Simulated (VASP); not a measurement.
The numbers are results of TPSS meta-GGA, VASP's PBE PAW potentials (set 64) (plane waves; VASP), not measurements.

A VASP calculation is set up with these files.

**INCAR**
```
# general
SYSTEM  = P
PREC    = Accurate
ENCUT   = 520   # plane-wave cut-off (eV)
LREAL   = F   # projection in real space or not
LASPH   = T   # aspherical one-centre terms

# electronic loop
EDIFF   = 1E-7   # SCF stop (eV)
NELM    = 100   # most electronic steps
ALGO    = Normal   # blocked Davidson
LMIXTAU = T

# smearing
ISMEAR  = -5   # tetrahedra, Bloechl

# functional
METAGGA = TPSS

# ions
ISIF    = 2

# output
LWAVE   = F
LCHARG  = F
LORBIT  = 11   # lm-projected
NEDOS   = 601   # DOS grid

# other
LEFG    = T
```

### KPOINTS
```
Automatic mesh
0
Gamma
8 8 6
0 0 0
```

**POSCAR**
```
P
1.0
  1.6621369160  -5.2844258174   0.0000000000
  1.6621369160   5.2844258174   0.0000000000
  0.0000000000   0.0000000000   4.3780986043
P
4
direct
  0.1012925370   0.8987074630   0.9196711273
  0.3987074630   0.6012925370   0.4196711273
  0.6012925370   0.3987074630   0.5803288727
  0.8987074630   0.1012925370   0.0803288727
```

### KPOINTS_OPT
```
k-points along high-symmetry lines
5
Line-mode
Reciprocal
  0.000000   0.000000   0.000000 ! GAMMA
 -0.500000   0.500000   0.000000 ! Y

 -0.500000   0.500000   0.000000 ! Y
 -0.274939   0.725061   0.000000 ! C_0

  0.274939   0.274939   0.000000 ! SIGMA_0
  0.000000   0.000000   0.000000 ! GAMMA

  0.000000   0.000000   0.000000 ! GAMMA
  0.000000   0.000000   0.500000 ! Z

  0.000000   0.000000   0.500000 ! Z
  0.274939   0.274939   0.500000 ! A_0

 -0.274939   0.725061   0.500000 ! E_0
 -0.500000   0.500000   0.500000 ! T

 -0.500000   0.500000   0.500000 ! T
 -0.500000   0.500000   0.000000 ! Y

  0.000000   0.000000   0.000000 ! GAMMA
  0.000000   0.500000   0.000000 ! S

  0.000000   0.500000   0.000000 ! S
  0.000000   0.500000   0.500000 ! R

  0.000000   0.500000   0.500000 ! R
  0.000000   0.000000   0.500000 ! Z

  0.000000   0.000000   0.500000 ! Z
 -0.500000   0.500000   0.500000 ! T
```

POTCAR, in this order: P (PBE.64 set). Program: vasp_std.

Output

**OUTCAR**
```
 ion  position               nearest neighbor table
   1  0.101  0.899  0.920-   3 2.23   3 2.23   4 2.25
   2  0.399  0.601  0.420-   4 2.23   4 2.23   3 2.25
   3  0.601  0.399  0.580-   1 2.23   1 2.23   2 2.25
   4  0.899  0.101  0.080-   2 2.23   2 2.23   1 2.25
  LATTYP: Found a base centered orthorhombic cell.
 ALAT       =     3.3242738320
 B/A-ratio  =     3.1792963423
 C/A-ratio  =     1.3170090148
 Subroutine PRICEL returns:
 Original cell was already a primitive cell.
 Subroutine GETGRP returns: Found  8 space group operations
The static configuration has the point symmetry C_2h.
 The point group associated with its full space group is D_2h.
The dynamic configuration has the point symmetry C_2h.
 Subroutine INISYM returns: Found  8 space group operations
 Subroutine IBZKPT returns following result:
 Found     84 irreducible k-points:

 Following reciprocal coordinates:
            Coordinates               Weight
  0.000000  0.000000  0.000000      1.000000
  0.125000  0.000000  0.000000      4.000000
  0.250000  0.000000  0.000000      4.000000
  0.375000  0.000000  0.000000      4.000000
  0.500000  0.000000  0.000000      2.000000
  0.125000  0.125000  0.000000      2.000000
  0.250000  0.125000  0.000000      4.000000
  0.375000  0.125000  0.000000      4.000000
  0.500000  0.125000  0.000000      4.000000
 -0.375000  0.125000  0.000000      4.000000
 -0.250000  0.125000  0.000000      4.000000
 -0.125000  0.125000  0.000000      2.000000
  0.250000  0.250000  0.000000      2.000000
  0.375000  0.250000  0.000000      4.000000
  0.500000  0.250000  0.000000      4.000000
 -0.375000  0.250000  0.000000      4.000000
 -0.250000  0.250000  0.000000      2.000000
  0.375000  0.375000  0.000000      2.000000
  0.500000  0.375000  0.000000      4.000000
...
```

**OSZICAR**
```
       N       E                     dE             d eps       ncg     rms          rms(c)
DAV:   1     0.610208927743E+02    0.61021E+02   -0.89469E+03  2352   0.141E+03
DAV:   2    -0.340695864493E+02   -0.95090E+02   -0.92473E+02  3186   0.264E+02
DAV:   3    -0.401376506758E+02   -0.60681E+01   -0.59933E+01  3292   0.616E+01
DAV:   4    -0.402426606830E+02   -0.10501E+00   -0.10482E+00  3082   0.979E+00
DAV:   5    -0.402448170926E+02   -0.21564E-02   -0.21525E-02  3294   0.128E+00    0.115E+01
DAV:   6    -0.391615086243E+02    0.10833E+01   -0.22545E+01  2370   0.518E+01    0.705E+00
DAV:   7    -0.403462915360E+02   -0.11848E+01   -0.12696E+00  3156   0.125E+01    0.355E+00
DAV:   8    -0.395717090198E+02    0.77458E+00   -0.21169E+00  2388   0.212E+01    0.102E+00
DAV:   9    -0.404158248107E+02   -0.84412E+00   -0.14355E+00  2364   0.170E+01    0.528E-01
DAV:  10    -0.404200257338E+02   -0.42009E-02   -0.12550E-02  3152   0.883E-01    0.296E-01
DAV:  11    -0.404189495639E+02    0.10762E-02   -0.38872E-03  2808   0.570E-01    0.843E-02
DAV:  12    -0.404199465103E+02   -0.99695E-03   -0.14309E-03  2934   0.455E-01    0.646E-02
DAV:  13    -0.404199217036E+02    0.24807E-04   -0.46024E-04  2592   0.311E-01    0.153E-02
DAV:  14    -0.404202419162E+02   -0.32021E-03   -0.78339E-05  2814   0.133E-01    0.138E-02
DAV:  15    -0.404202275750E+02    0.14341E-04   -0.14063E-05  2976   0.321E-02    0.535E-03
DAV:  16    -0.404202471969E+02   -0.19622E-04   -0.12414E-05  2580   0.548E-02    0.366E-03
DAV:  17    -0.404202479613E+02   -0.76437E-06   -0.31522E-06  2580   0.279E-02    0.165E-03
DAV:  18    -0.404202496180E+02   -0.16567E-05   -0.64277E-07  2784   0.119E-02    0.998E-04
DAV:  19    -0.404202498736E+02   -0.25563E-06   -0.97350E-08  1602   0.402E-03    0.933E-04
DAV:  20    -0.404202500203E+02   -0.14667E-06   -0.60739E-08  1440   0.374E-03    0.394E-04
DAV:  21    -0.404202500295E+02   -0.92230E-08   -0.84571E-09  1356   0.116E-03
   1 F= -.40420250E+02 E0= -.40420250E+02  d E =0.000000E+00
       N       E                     dE             ncg
```

### OUTCAR
```
------------------------ aborting loop because EDIFF is reached ----------------------------------------
  FORCE on cell =-STRESS in cart. coord.  units (eV):
  Direction    XX          YY          ZZ          XY          YZ          ZX
  --------------------------------------------------------------------------------------
  Total       -0.1287520      0.0562289      0.0344949      0.0000000      0.0000000      0.0000000
  in kB       -2.6821588      1.1713594      0.7185968      0.0000000      0.0000000      0.0000000
  external PRESSURE =      -0.2640676 kB  Pullay stress =       0.0000000 kB
  volume of cell :       76.91
      direct lattice vectors                 reciprocal lattice vectors
     1.662136916 -5.284425817  0.000000000     0.300817577 -0.094617659  0.000000000
     1.662136916  5.284425817  0.000000000     0.300817577  0.094617659  0.000000000
     0.000000000  0.000000000  4.378098604     0.000000000  0.000000000  0.228409657
 POSITION                                       TOTAL-FORCE (eV/Angst)
 -----------------------------------------------------------------------------------
      1.66214      4.21388      4.02641         0.000000      0.009213      0.001424
      1.66214      1.07055      1.83736         0.000000     -0.009213      0.001424
      1.66214     -1.07055      2.54074         0.000000      0.009213     -0.001424
      1.66214     -4.21388      0.35169         0.000000     -0.009213     -0.001424
 -----------------------------------------------------------------------------------
    total drift:                               -0.000000     -0.000000      0.000000
  FREE ENERGIE OF THE ION-ELECTRON SYSTEM (eV)
  ---------------------------------------------------
  free  energy   TOTEN  =       -40.4202500295 eV

  energy  without entropy=      -40.4202500295  energy(sigma->0) =      -40.42025003

 total charge

# of ion       s       p       d       tot
------------------------------------------
    1        1.084   1.385   0.000   2.469
    2        1.084   1.385   0.000   2.469
    3        1.084   1.385   0.000   2.469
    4        1.084   1.385   0.000   2.469
--------------------------------------------------
tot          4.336   5.539   0.000   9.875

 Electric field gradients after diagonalization (V/A^2)
 (convention: |V_zz| > |V_xx| > |V_yy|)
----------------------------------------------------------------------
 ion       V_xx      V_yy      V_zz     asymmetry (V_yy - V_xx)/ V_zz
----------------------------------------------------------------------
   1      40.379    35.064   -75.443       0.070
   2      40.379    35.064   -75.443       0.070
   3      40.379    35.064   -75.443       0.070
   4      40.379    35.064   -75.443       0.070
```
(Selected blocks of OUTCAR.)

File OUTCAR:
```
 val. band max:        6.3991756563   @ k =   0.5000   0.5000   0.0000

 cond. band min:       6.6439784424   @ k =   0.5000   0.5000   0.0000


 Fermi energy:         6.4131024012

 k-point     1 :       0.0000    0.0000    0.0000
  band No.  band energies     occupation
      1      -9.5511      2.00000
      2      -6.5027      2.00000
      3      -3.2025      2.00000
      4      -0.5741      2.00000
      5       1.4160      2.00000
      6       1.6328      2.00000
      7       2.3778      2.00000
      8       3.5453      2.00000
      9       3.8662      2.00000
     10       5.0650      2.00000
     11       7.2533      0.00000
     12       7.6324      0.00000
     13       8.4651      0.00000
     14       9.5496      0.00000

 k-point     2 :       0.1250    0.0000    0.0000
  band No.  band energies     occupation
      1      -9.3557      2.00000
      2      -6.3309      2.00000
      3      -3.3267      2.00000
      4      -0.3863      2.00000
      5       1.0930      2.00000
      6       1.5529      2.00000
      7       1.5780      2.00000
      8       3.3266      2.00000
      9       3.6284      2.00000
     10       5.2023      2.00000
     11       7.4551      0.00000
     12       8.6759      0.00000
     13       8.9731      0.00000
     14       9.7490      0.00000

 k-point     3 :       0.2500    0.0000    0.0000
  band No.  band energies     occupation
      1      -8.7763      2.00000
      2      -5.8145      2.00000
      3      -3.9410      2.00000
      4      -0.4767      2.00000
      5       0.1480      2.00000
      6       0.6726      2.00000
      7       2.0205      2.00000
      8       3.1258      2.00000
      9       3.7790      2.00000
     10       5.1607      2.00000
     11       7.1825      0.00000
     12       8.1912      0.00000
     13       8.9568      0.00000
     14       9.3079      0.00000

 k-point     4 :       0.3750    0.0000    0.0000
  band No.  band energies     occupation
...
```

The band edges printed above are those of the 8×8×6 mesh alone, which misses the conduction band minimum and so gives too large a gap. With the band path included, the lowest empty level sampled lies at 6.54 eV between Y and C_0, only 0.14 eV above the highest filled one. The path is itself coarsely sampled, and the bands may cross between its points, so these levels don't show that TPSS leaves a gap at all. Without a dispersion term in the relaxation, distances and binding between the weakly bound layers, chains or molecules are unreliable, and so is what depends on them.

The compound is P in the black structure. It was relaxed first, but the uneven stresses printed above remain. The layers are soft along their stacking axis, so the cell's length there needn't be near TPSS's equilibrium.
